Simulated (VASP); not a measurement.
Input for VASP

INCAR:
```
SYSTEM = YN
PREC = Accurate
ENCUT = 300
EDIFF = 1E-6
NELM = 100
ALGO = Normal
LREAL = .FALSE.
LASPH = .TRUE.
ISMEAR = 0
SIGMA = 0.05
GGA = PE
LMAXMIX = 4
LWAVE = .FALSE.
LCHARG = .FALSE.
ISIF = 3
IBRION = 2
NSW = 40
EDIFFG = -0.01
```

### KPOINTS
```
Automatic mesh
0
Gamma
7 7 7
0 0 0
```

File POSCAR:
```
YN
1
    0.0000000000     2.4400000000     2.4400000000
    2.4400000000     0.0000000000     2.4400000000
    2.4400000000     2.4400000000     0.0000000000
Y N
1 1
Direct
  0.0000000000   0.0000000000   0.0000000000
  0.5000000000   0.5000000000   0.5000000000
```

POTCAR, in this order: Y_sv N (PBE.64 set). Program: vasp_std.

Output of the run:

**standard output**
```
...
DAV:   3    -0.215107032853E+02   -0.17168E+01   -0.17057E+01   620   0.316E+01
DAV:   4    -0.215589630904E+02   -0.48260E-01   -0.48248E-01   572   0.496E+00
DAV:   5    -0.215603445556E+02   -0.13815E-02   -0.13815E-02   616   0.658E-01    0.323E+01
DAV:   6    -0.183778654635E+02    0.31825E+01   -0.15575E+01   532   0.281E+01    0.327E+01
DAV:   7    -0.182337367575E+02    0.14413E+00   -0.10665E+00   588   0.768E+00    0.234E+01
DAV:   8    -0.182182565740E+02    0.15480E-01   -0.21477E-01   640   0.432E+00    0.671E+00
DAV:   9    -0.182107591128E+02    0.74975E-02   -0.19679E-02   544   0.134E+00    0.885E-01
DAV:  10    -0.182110417951E+02   -0.28268E-03   -0.11852E-03   632   0.311E-01    0.451E-01
DAV:  11    -0.182111525479E+02   -0.11075E-03   -0.18981E-04   532   0.166E-01    0.148E-01
DAV:  12    -0.182111509833E+02    0.15646E-05   -0.77380E-06   740   0.204E-02    0.349E-02
DAV:  13    -0.182111504189E+02    0.56444E-06   -0.12066E-06   380   0.114E-02
   1 F= -.18211150E+02 E0= -.18211150E+02  d E =-.182112E+02
 curvature:   0.00 expect dE= 0.000E+00 dE for cont linesearch  0.000E+00
 trial: gam= 0.00000 g(F)=  0.438E-61 g(S)=  0.356E+00 ort = 0.000E+00 (trialstep = 0.100E+01)
 search vector abs. value=  0.356E+00
 bond charge predicted
       N       E                     dE             d eps       ncg     rms          rms(c)
DAV:   1    -0.202494230940E+02   -0.20383E+01   -0.52301E+01   604   0.639E+01    0.201E+01
DAV:   2    -0.183758702414E+02    0.18736E+01   -0.30861E+00   548   0.164E+01    0.819E+00
DAV:   3    -0.179396379304E+02    0.43623E+00   -0.21002E+00   724   0.107E+01    0.706E+00
DAV:   4    -0.179586974885E+02   -0.19060E-01   -0.11133E-01   640   0.242E+00    0.489E+00
DAV:   5    -0.180215540789E+02   -0.62857E-01   -0.10759E-01   780   0.138E+00    0.598E-01
DAV:   6    -0.180188216350E+02    0.27324E-02   -0.88353E-03   536   0.693E-01    0.400E-01
DAV:   7    -0.180216062836E+02   -0.27846E-02   -0.15342E-03   608   0.364E-01    0.192E-01
DAV:   8    -0.180216697600E+02   -0.63476E-04   -0.14850E-03   736   0.165E-01    0.408E-02
DAV:   9    -0.180216838001E+02   -0.14040E-04   -0.49736E-05   512   0.747E-02    0.199E-02
DAV:  10    -0.180216851154E+02   -0.13153E-05   -0.29328E-06   524   0.188E-02    0.341E-03
DAV:  11    -0.180216856931E+02   -0.57777E-06   -0.18086E-07   324   0.316E-03
   2 F= -.18021686E+02 E0= -.18021416E+02  d E =0.189465E+00
 trial-energy change:    0.189465  1 .order    0.206278   -0.356016    0.768572
 step:   0.3366(harm=  0.3166)  dis= 0.00000  next Energy=   -18.271710 (dE=-0.606E-01)
 bond charge predicted
       N       E                     dE             d eps       ncg     rms          rms(c)
DAV:   1    -0.192916956571E+02   -0.12700E+01   -0.22623E+01   672   0.411E+01    0.125E+01
DAV:   2    -0.183818310228E+02    0.90986E+00   -0.20974E+00   680   0.120E+01    0.612E+00
DAV:   3    -0.182151695462E+02    0.16666E+00   -0.14141E+00   752   0.745E+00    0.561E+00
DAV:   4    -0.182291203157E+02   -0.13951E-01   -0.28164E-02   600   0.139E+00    0.416E+00
DAV:   5    -0.182738969130E+02   -0.44777E-01   -0.51381E-02   744   0.152E+00    0.468E-01
DAV:   6    -0.182740098996E+02   -0.11299E-03   -0.49110E-03   740   0.581E-01    0.400E-01
DAV:   7    -0.182745536709E+02   -0.54377E-03   -0.81645E-04   584   0.285E-01    0.388E-02
DAV:   8    -0.182745679864E+02   -0.14315E-04   -0.47168E-05   748   0.484E-02    0.553E-03
DAV:   9    -0.182745653168E+02    0.26695E-05   -0.18759E-06   532   0.139E-02    0.874E-03
DAV:  10    -0.182745657056E+02   -0.38883E-06   -0.34896E-07   292   0.648E-03
   3 F= -.18274566E+02 E0= -.18274535E+02  d E =-.634153E-01
 curvature:  -0.16 expect dE=-0.756E-04 dE for cont linesearch -0.756E-04
 ZBRENT: interpolating
 opt :   0.3477  next Energy=   -18.274638 (dE=-0.635E-01)
 bond charge predicted
       N       E                     dE             d eps       ncg     rms          rms(c)
DAV:   1    -0.182749208191E+02   -0.35550E-03   -0.62131E-03   660   0.677E-01    0.195E-01
DAV:   2    -0.182746787957E+02    0.24202E-03   -0.43821E-04   612   0.182E-01    0.870E-02
DAV:   3    -0.182746295773E+02    0.49218E-04   -0.32667E-04   736   0.118E-01    0.854E-02
DAV:   4    -0.182746345039E+02   -0.49266E-05   -0.95882E-06   612   0.240E-02    0.601E-02
DAV:   5    -0.182746455341E+02   -0.11030E-04   -0.12849E-05   736   0.191E-02    0.569E-03
DAV:   6    -0.182746455869E+02   -0.52795E-07   -0.67143E-07   272   0.767E-03
   4 F= -.18274646E+02 E0= -.18274611E+02  d E =-.634952E-01
 curvature:  -0.15 expect dE=-0.296E-06 dE for cont linesearch -0.296E-06
 trial: gam=-0.00234 g(F)=  0.141E-62 g(S)=  0.196E-05 ort = 0.835E-03 (trialstep = 0.870E+00)
 search vector abs. value=  0.111E-09
 reached required accuracy - stopping structural energy minimisation
```

**OUTCAR**
```
------------------------ aborting loop because EDIFF is reached ----------------------------------------
  FORCE on cell =-STRESS in cart. coord.  units (eV):
  Direction    XX          YY          ZZ          XY          YZ          ZX
  --------------------------------------------------------------------------------------
  Total       -0.0052000     -0.0052000     -0.0052000      0.0000000      0.0000000      0.0000000
  in kB       -0.3033758     -0.3033758     -0.3033758      0.0000000      0.0000000      0.0000000
  external PRESSURE =      -0.3033758 kB  Pullay stress =       0.0000000 kB
  volume of cell :       27.46
      direct lattice vectors                 reciprocal lattice vectors
    -0.000000000  2.394611612  2.394611612    -0.208802128  0.208802128  0.208802128
     2.394611612 -0.000000000  2.394611612     0.208802128 -0.208802128  0.208802128
     2.394611612  2.394611612  0.000000000     0.208802128  0.208802128 -0.208802128
 POSITION                                       TOTAL-FORCE (eV/Angst)
 -----------------------------------------------------------------------------------
      2.39461     -0.00000      2.39461        -0.000000     -0.000000      0.000000
      2.39461      2.39461      2.39461         0.000000      0.000000     -0.000000
 -----------------------------------------------------------------------------------
    total drift:                                0.000000     -0.000000      0.000000
  FREE ENERGIE OF THE ION-ELECTRON SYSTEM (eV)
  ---------------------------------------------------
  free  energy   TOTEN  =       -18.2746455869 eV

  energy  without entropy=      -18.2745770620  energy(sigma->0) =      -18.27461132

 reached required accuracy - stopping structural energy minimisation
```
(Selected blocks of OUTCAR.)

### Question
From input and log, find the fault in this run and mend it.

### Answer
The cause: ENCUT is too low for a cell relaxation, so Pulay stress biases the volume. The run ends without an error. Against the sound run, the energy per atom (σ→0) falls by 0.025 eV/atom; the pressure decreases by 0.03 GPa; the band gap falls by 0.14 eV; the volume shrinks by 6.9 %. To mend it, set ENCUT = 520.

The mended run (PBE GGA, plane waves, VASP's PBE PAW potentials (set 64)) converges, and its OSZICAR ends with
```
   3 F= -.18224860E+02 E0= -.18224860E+02  d E =-.352579E-02
```

The compound is YN in the rock salt structure.
